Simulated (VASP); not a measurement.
OSZICAR of a VASP run on TlBr (CsCl type):

OSZICAR:
```
       N       E                     dE             d eps       ncg     rms          rms(c)
DAV:   1     0.151702285016E+02    0.15170E+02   -0.88100E+03   600   0.102E+03
DAV:   2    -0.703906218870E+02   -0.85561E+02   -0.82344E+02   680   0.218E+02
DAV:   3    -0.736379976929E+02   -0.32474E+01   -0.32409E+01   638   0.387E+01
DAV:   4    -0.736546702081E+02   -0.16673E-01   -0.16672E-01   674   0.346E+00
DAV:   5    -0.736548531110E+02   -0.18290E-03   -0.18290E-03   638   0.340E-01    0.245E+00
DAV:   6    -0.685890961275E+02    0.50658E+01   -0.20547E+00   560   0.139E+01    0.312E+00
DAV:   7    -0.683156308945E+02    0.27347E+00   -0.27163E-01   560   0.532E+00    0.144E+00
DAV:   8    -0.682124696638E+02    0.10316E+00   -0.36440E-01   578   0.503E+00    0.449E-01
DAV:   9    -0.683704187149E+02   -0.15795E+00   -0.13743E-01   566   0.312E+00    0.358E-01
DAV:  10    -0.683729569306E+02   -0.25382E-02   -0.11947E-02   584   0.834E-01    0.158E-01
DAV:  11    -0.683741118701E+02   -0.11549E-02   -0.17808E-02   566   0.126E+00    0.835E-02
DAV:  12    -0.683747045987E+02   -0.59273E-03   -0.40834E-04   632   0.114E-01    0.930E-02
DAV:  13    -0.683764463242E+02   -0.17417E-02   -0.40748E-04   560   0.192E-01    0.109E-01
DAV:  14    -0.683797527793E+02   -0.33065E-02   -0.36366E-03   566   0.558E-01    0.325E-01
DAV:  15    -0.683810216838E+02   -0.12689E-02   -0.13240E-03   560   0.279E-01    0.641E-01
DAV:  16    -0.683804964513E+02    0.52523E-03   -0.33496E-04   560   0.103E-01    0.446E-01
DAV:  17    -0.683800016414E+02    0.49481E-03   -0.16938E-03   560   0.238E-01    0.150E-02
DAV:  18    -0.683800441469E+02   -0.42506E-04   -0.12000E-04   566   0.696E-02    0.526E-02
DAV:  19    -0.683800581969E+02   -0.14050E-04   -0.15775E-05   560   0.372E-02    0.241E-02
DAV:  20    -0.683800683721E+02   -0.10175E-04   -0.47950E-06   566   0.230E-02    0.733E-03
DAV:  21    -0.683800708524E+02   -0.24803E-05   -0.56196E-07   400   0.969E-03    0.309E-03
DAV:  22    -0.683800711617E+02   -0.30930E-06   -0.14066E-07   280   0.427E-03
   1 F= -.68380071E+02 E0= -.68380071E+02  d E =-.683801E+02
       N       E                     dE             d eps       ncg     rms          rms(c)
DAV:   1    -0.683805112490E+02   -0.44040E-03   -0.88898E-03   560   0.799E-01    0.123E-01
DAV:   2    -0.683801369053E+02    0.37434E-03   -0.75596E-04   560   0.216E-01    0.401E-02
DAV:   3    -0.683800834532E+02    0.53452E-04   -0.21623E-04   560   0.137E-01    0.299E-02
DAV:   4    -0.683800023204E+02    0.81133E-04   -0.88906E-05   560   0.101E-01    0.345E-03
DAV:   5    -0.683800855827E+02   -0.83262E-04   -0.54668E-05   560   0.821E-02    0.101E-03
DAV:   6    -0.683800923511E+02   -0.67684E-05   -0.31793E-06   560   0.178E-02    0.112E-03
DAV:   7    -0.683800919725E+02    0.37862E-06   -0.25363E-07   280   0.566E-03
   2 F= -.68380092E+02 E0= -.68380092E+02  d E =-.208109E-04
```

**Question.** Which electronic solver shows in the log?

**Answer.** It is blocked Davidson (ALGO = Normal, or the opening steps of other solvers). The INCAR had ALGO = Normal.

**Question.** Can the final energy be trusted as converged?

**Answer.** Self-consistency was reached. It stopped with EDIFF = 1E-6, NELM = 100, NSW = 60 and EDIFFG = -0.01 after 2 ionic steps (r2SCAN meta-GGA, plane waves, VASP's PBE PAW potentials (set 64)).

The compound is TlBr in the CsCl type structure. This run relaxes it. Symmetry was kept, so distortions that lower it aren't found.
